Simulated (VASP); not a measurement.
Calculation: PBE GGA, VASP's PBE PAW potentials (set 64) (plane waves; VASP).

The input files of a VASP run:

### POSCAR
```
Pt16H
1
    5.6097938052     0.0000000000     0.0000000000
    0.0000000000     5.6097938052     0.0000000000
    0.0000000000     0.0000000000    20.1169541747
Pt H
16 1
Direct
  0.2500000000   0.2500000000   0.3521130000
  0.7500000000   0.2500000000   0.3521130000
  0.2500000000   0.7500000000   0.3521130000
  0.7500000000   0.7500000000   0.3521130000
  0.0000000000   0.0000000000   0.4507040000
  0.5000000000   0.0000000000   0.4507040000
  0.0000000000   0.5000000000   0.4507040000
  0.5000000000   0.5000000000   0.4507040000
  0.2500000000   0.2500000000   0.5492960000
  0.7500000000   0.2500000000   0.5492960000
  0.2500000000   0.7500000000   0.5492960000
  0.7500000000   0.7500000000   0.5492960000
  0.0000000000   0.0000000000   0.6478870000
  0.5000000000   0.0000000000   0.6478870000
  0.0000000000   0.5000000000   0.6478870000
  0.5000000000   0.5000000000   0.6478870000
  0.2500000000   0.2500000000   0.6982900000
```

**INCAR**
```
! general
SYSTEM =Pt16H
PREC   =Normal
ENCUT  =400
LREAL  =.False.
LASPH  =.True.

! electronic loop
EDIFF  =1E-5
NELM   =100
NELMIN =4
ALGO   =Normal
LMAXMIX=6

! smearing
ISMEAR =1
SIGMA  =0.1

! functional
GGA    =PE

! ions
IBRION =2
NSW    =50
ISIF   =2
EDIFFG =-0.03

! output
LWAVE  =.True.
LCHARG =.False.

! other
LDIPOL =.True.
IDIPOL =3
DIPOL  =0.5 0.5 0.5
```

File KPOINTS:
```
kpoints
0
Gamma
  5 5 1
```

POTCAR, in this order: Pt H (PBE.64 set). Program: vasp_std.

What VASP printed:

### OSZICAR
```
...
DAV:   7    -0.939739013338E+02    0.10051E-02   -0.18618E-03  1272   0.277E-01    0.664E-02
DAV:   8    -0.939738863841E+02    0.14950E-04   -0.39220E-04  1392   0.862E-02    0.692E-02
DAV:   9    -0.939738589278E+02    0.27456E-04   -0.10109E-04  1248   0.449E-02    0.527E-02
DAV:  10    -0.939738411150E+02    0.17813E-04   -0.25826E-05   712   0.247E-02    0.292E-02
DAV:  11    -0.939738355891E+02    0.55259E-05   -0.13748E-05   712   0.190E-02
   4 F= -.93973836E+02 E0= -.93968050E+02  d E =-.744371E-01
       N       E                     dE             d eps       ncg     rms          rms(c)
DAV:   1    -0.939792494309E+02   -0.54083E-02   -0.18262E+01  1152   0.117E+01    0.692E-01
DAV:   2    -0.940169212131E+02   -0.37672E-01   -0.26691E-01  1272   0.204E+00    0.144E+00
DAV:   3    -0.940176945071E+02   -0.77329E-03   -0.79477E-02  1360   0.160E+00    0.151E+00
DAV:   4    -0.940014391370E+02    0.16255E-01   -0.24486E-02  1360   0.865E-01    0.361E-01
DAV:   5    -0.940004626003E+02    0.97654E-03   -0.70657E-03  1312   0.386E-01    0.361E-01
DAV:   6    -0.940009028689E+02   -0.44027E-03   -0.46375E-03  1296   0.392E-01    0.305E-01
DAV:   7    -0.939999784282E+02    0.92444E-03   -0.18462E-03  1248   0.265E-01    0.705E-02
DAV:   8    -0.939999541593E+02    0.24269E-04   -0.37898E-04  1376   0.898E-02    0.661E-02
DAV:   9    -0.939999235094E+02    0.30650E-04   -0.10134E-04  1248   0.474E-02    0.493E-02
DAV:  10    -0.939999101710E+02    0.13338E-04   -0.23863E-05   704   0.238E-02    0.305E-02
DAV:  11    -0.939999033954E+02    0.67756E-05   -0.14157E-05   696   0.199E-02
   5 F= -.93999903E+02 E0= -.93993154E+02  d E =-.100505E+00
       N       E                     dE             d eps       ncg     rms          rms(c)
DAV:   1    -0.940157734370E+02   -0.15863E-01   -0.92807E+00  1152   0.834E+00    0.573E-01
DAV:   2    -0.940887273717E+02   -0.72954E-01   -0.16565E-01  1280   0.218E+00    0.286E+00
DAV:   3    -0.940340657673E+02    0.54662E-01   -0.38822E-02  1280   0.125E+00    0.102E+00
DAV:   4    -0.940321700230E+02    0.18957E-02   -0.14122E-02  1384   0.710E-01    0.936E-01
DAV:   5    -0.940261159341E+02    0.60541E-02   -0.68439E-03  1344   0.501E-01    0.258E-01
DAV:   6    -0.940264648617E+02   -0.34893E-03   -0.28354E-03  1288   0.243E-01    0.224E-01
DAV:   7    -0.940261336324E+02    0.33123E-03   -0.98951E-04  1272   0.195E-01    0.120E-01
DAV:   8    -0.940260392534E+02    0.94379E-04   -0.36577E-04  1320   0.930E-02    0.696E-02
DAV:   9    -0.940260324760E+02    0.67774E-05   -0.70686E-05  1280   0.432E-02
   6 F= -.94026032E+02 E0= -.94019908E+02  d E =-.261291E-01
       N       E                     dE             d eps       ncg     rms          rms(c)
DAV:   1    -0.940274662473E+02   -0.14270E-02   -0.50753E+00  1152   0.617E+00    0.465E-01
DAV:   2    -0.940548572515E+02   -0.27391E-01   -0.85189E-02  1288   0.141E+00    0.174E+00
DAV:   3    -0.940369393583E+02    0.17918E-01   -0.12518E-02  1272   0.712E-01    0.711E-01
DAV:   4    -0.940380210143E+02   -0.10817E-02   -0.82603E-03  1304   0.552E-01    0.840E-01
DAV:   5    -0.940332449692E+02    0.47760E-02   -0.43691E-03  1328   0.432E-01    0.212E-01
DAV:   6    -0.940334902740E+02   -0.24530E-03   -0.20473E-03  1296   0.198E-01    0.184E-01
DAV:   7    -0.940332604519E+02    0.22982E-03   -0.57280E-04  1280   0.149E-01    0.901E-02
DAV:   8    -0.940332043787E+02    0.56073E-04   -0.20793E-04  1328   0.684E-02    0.525E-02
DAV:   9    -0.940332013852E+02    0.29935E-05   -0.34096E-05   848   0.313E-02
   7 F= -.94033201E+02 E0= -.94027556E+02  d E =-.332980E-01
       N       E                     dE             d eps       ncg     rms          rms(c)
DAV:   1    -0.940369310458E+02   -0.37267E-02   -0.62632E+00  1152   0.668E+00    0.356E-01
DAV:   2    -0.940690374136E+02   -0.32106E-01   -0.11045E-01  1264   0.152E+00    0.177E+00
DAV:   3    -0.940451279943E+02    0.23909E-01   -0.38866E-02  1280   0.121E+00    0.362E-01
DAV:   4    -0.940443281794E+02    0.79981E-03   -0.55686E-03  1280   0.412E-01    0.276E-01
DAV:   5    -0.940438034038E+02    0.52478E-03   -0.12540E-03  1312   0.169E-01    0.140E-01
DAV:   6    -0.940438978633E+02   -0.94460E-04   -0.13026E-03  1240   0.166E-01    0.170E-01
DAV:   7    -0.940437488050E+02    0.14906E-03   -0.57507E-04  1240   0.131E-01    0.752E-02
DAV:   8    -0.940437165873E+02    0.32218E-04   -0.91968E-05  1272   0.492E-02    0.421E-02
DAV:   9    -0.940437018846E+02    0.14703E-04   -0.27479E-05   856   0.285E-02    0.215E-02
DAV:  10    -0.940436985569E+02    0.33277E-05   -0.11500E-05   632   0.144E-02
   8 F= -.94043699E+02 E0= -.94038141E+02  d E =-.104972E-01
       N       E                     dE             d eps       ncg     rms          rms(c)
DAV:   1    -0.940433223354E+02    0.37955E-03   -0.22846E+00  1152   0.404E+00    0.214E-01
DAV:   2    -0.940500223414E+02   -0.67000E-02   -0.33461E-02  1272   0.769E-01    0.717E-01
DAV:   3    -0.940465227088E+02    0.34996E-02   -0.71918E-03  1296   0.554E-01    0.262E-01
DAV:   4    -0.940461090262E+02    0.41368E-03   -0.20088E-03  1264   0.279E-01    0.196E-01
DAV:   5    -0.940458853821E+02    0.22364E-03   -0.50756E-04  1304   0.107E-01    0.106E-01
DAV:   6    -0.940459025112E+02   -0.17129E-04   -0.49001E-04  1256   0.103E-01    0.999E-02
DAV:   7    -0.940458410917E+02    0.61419E-04   -0.20386E-04  1240   0.809E-02    0.317E-02
DAV:   8    -0.940458367720E+02    0.43197E-05   -0.28273E-05   928   0.273E-02
   9 F= -.94045837E+02 E0= -.94040288E+02  d E =-.126354E-01
       N       E                     dE             d eps       ncg     rms          rms(c)
DAV:   1    -0.940458081830E+02    0.32909E-04   -0.55687E-02  1152   0.631E-01    0.396E-02
DAV:   2    -0.940459180577E+02   -0.10987E-03   -0.82519E-04  1256   0.113E-01    0.719E-02
DAV:   3    -0.940459826318E+02   -0.64574E-04   -0.22118E-04  1304   0.107E-01    0.118E-01
DAV:   4    -0.940458767561E+02    0.10588E-03   -0.10631E-04  1088   0.704E-02    0.266E-02
DAV:   5    -0.940458746156E+02    0.21405E-05   -0.14239E-05   696   0.180E-02
  10 F= -.94045875E+02 E0= -.94040322E+02  d E =-.126732E-01
       N       E                     dE             d eps       ncg     rms          rms(c)
DAV:   1    -0.940431796353E+02    0.26971E-02   -0.34863E+00  1152   0.497E+00    0.292E-01
DAV:   2    -0.940536729439E+02   -0.10493E-01   -0.56820E-02  1288   0.969E-01    0.910E-01
DAV:   3    -0.940480026612E+02    0.56703E-02   -0.94374E-03  1248   0.612E-01    0.290E-01
DAV:   4    -0.940480320087E+02   -0.29347E-04   -0.35909E-03  1272   0.360E-01    0.343E-01
DAV:   5    -0.940473189209E+02    0.71309E-03   -0.13410E-03  1288   0.184E-01    0.168E-01
DAV:   6    -0.940473416188E+02   -0.22698E-04   -0.86939E-04  1304   0.133E-01    0.138E-01
DAV:   7    -0.940472075665E+02    0.13405E-03   -0.32237E-04  1272   0.107E-01    0.460E-02
DAV:   8    -0.940471979263E+02    0.96402E-05   -0.61278E-05  1256   0.376E-02
  11 F= -.94047198E+02 E0= -.94041877E+02  d E =-.132331E-02
       N       E                     dE             d eps       ncg     rms          rms(c)
DAV:   1    -0.940471499637E+02    0.57603E-04   -0.30988E-01  1152   0.148E+00    0.874E-02
DAV:   2    -0.940503312268E+02   -0.31813E-02   -0.65751E-03  1296   0.440E-01    0.599E-01
DAV:   3    -0.940475161124E+02    0.28151E-02   -0.25302E-03  1296   0.350E-01    0.751E-02
DAV:   4    -0.940475128276E+02    0.32848E-05   -0.31446E-04  1320   0.788E-02    0.664E-02
DAV:   5    -0.940474824057E+02    0.30422E-04   -0.10847E-04  1256   0.536E-02    0.381E-02
DAV:   6    -0.940474935137E+02   -0.11108E-04   -0.76896E-05  1216   0.402E-02    0.473E-02
DAV:   7    -0.940474803333E+02    0.13180E-04   -0.26216E-05   720   0.303E-02    0.260E-02
DAV:   8    -0.940474753691E+02    0.49642E-05   -0.90035E-06   688   0.155E-02
  12 F= -.94047475E+02 E0= -.94042078E+02  d E =-.160075E-02
```

OUTCAR:
```
------------------------ aborting loop because EDIFF is reached ----------------------------------------
  FORCE on cell =-STRESS in cart. coord.  units (eV):
  Direction    XX          YY          ZZ          XY          YZ          ZX
  --------------------------------------------------------------------------------------
  Total      -12.0302022    -12.0302022     -0.3022994      0.0000000      0.0000000      0.0000000
  in kB      -30.4458068    -30.4458068     -0.7650535      0.0000000      0.0000000      0.0000000
  external PRESSURE =     -20.5522224 kB  Pullay stress =       0.0000000 kB
  volume of cell :      633.08
      direct lattice vectors                 reciprocal lattice vectors
     5.609793805  0.000000000  0.000000000     0.178259671  0.000000000  0.000000000
     0.000000000  5.609793805  0.000000000     0.000000000  0.178259671  0.000000000
     0.000000000  0.000000000 20.116954175     0.000000000  0.000000000  0.049709314
 POSITION                                       TOTAL-FORCE (eV/Angst)
 -----------------------------------------------------------------------------------
      1.40245      1.40245      7.15873        -0.000000      0.000000     -0.010895
      4.20735      1.40245      7.16993        -0.000000      0.000000     -0.005409
      1.40245      4.20735      7.16993        -0.000000      0.000000     -0.005409
      4.20735      4.20735      7.17235        -0.000000     -0.000000      0.027262
      5.60602      5.60602      9.09301        -0.015909     -0.015909     -0.005551
      2.80867      5.60602      9.09301         0.015909     -0.015909     -0.005551
      5.60602      2.80867      9.09301        -0.015909      0.015909     -0.005551
      2.80867      2.80867      9.09301         0.015909      0.015909     -0.005551
      1.40245      1.40245     11.00857        -0.000000     -0.000000      0.029073
      4.20735      1.40245     11.05473        -0.000000      0.000000     -0.008018
      1.40245      4.20735     11.05473        -0.000000      0.000000     -0.008018
      4.20735      4.20735     11.11728        -0.000000      0.000000      0.023001
      0.01485      0.01485     13.01827        -0.008275     -0.008275     -0.002613
      2.79004      0.01485     13.01827         0.008275     -0.008275     -0.002613
      0.01485      2.79004     13.01827        -0.008275      0.008275     -0.002613
      2.79004      2.79004     13.01827         0.008275      0.008275     -0.002613
      1.40245      1.40245     13.63170        -0.000000     -0.000000     -0.008935
 -----------------------------------------------------------------------------------
    total drift:                                0.000000      0.000000     -0.008575
  FREE ENERGIE OF THE ION-ELECTRON SYSTEM (eV)
  ---------------------------------------------------
  free  energy   TOTEN  =       -94.0474753691 eV

  energy  without entropy=      -94.0312831085  energy(sigma->0) =      -94.04207795

 reached required accuracy - stopping structural energy minimisation
```
(Selected blocks of OUTCAR.)

**CONTCAR**
```
Pt16H
   1.00000000000000
     5.6097938051999998    0.0000000000000000    0.0000000000000000
     0.0000000000000000    5.6097938051999998    0.0000000000000000
     0.0000000000000000    0.0000000000000000   20.1169541746999982
  Pt              H
    16     1
Direct
     0.2500000000000000    0.2500000000000000    0.3558557239415671
     0.7500000000000000    0.2500000000000000    0.3564122225018371
     0.2500000000000000    0.7500000000000000    0.3564122225018371
     0.7500000000000000    0.7500000000000000    0.3565328461753792
     0.9993277862067783    0.9993277862067783    0.4520074622718871
     0.5006722137932217    0.9993277862067783    0.4520074622718871
     0.9993277862067783    0.5006722137932217    0.4520074622718871
     0.5006722137932217    0.5006722137932217    0.4520074622718871
     0.2500000000000000    0.2500000000000000    0.5472286827079902
     0.7500000000000000    0.2500000000000000    0.5495231922574388
     0.2500000000000000    0.7500000000000000    0.5495231922574388
     0.7500000000000000    0.7500000000000000    0.5526321782248571
     0.0026477702102513    0.0026477702102513    0.6471293474529253
     0.4973522297897488    0.0026477702102513    0.6471293474529253
     0.0026477702102513    0.4973522297897488    0.6471293474529253
     0.4973522297897488    0.4973522297897488    0.6471293474529253
     0.2500000000000000    0.2500000000000000    0.6776225005324055
```

The cell is a thin slab with vacuum, built from Pt (fcc): unreconstructed (100) face, H adsorbed in the fourfold hollow. Symmetry keeps H from moving sideways, so this relaxation doesn't show that the hollow is a minimum or the preferred site.
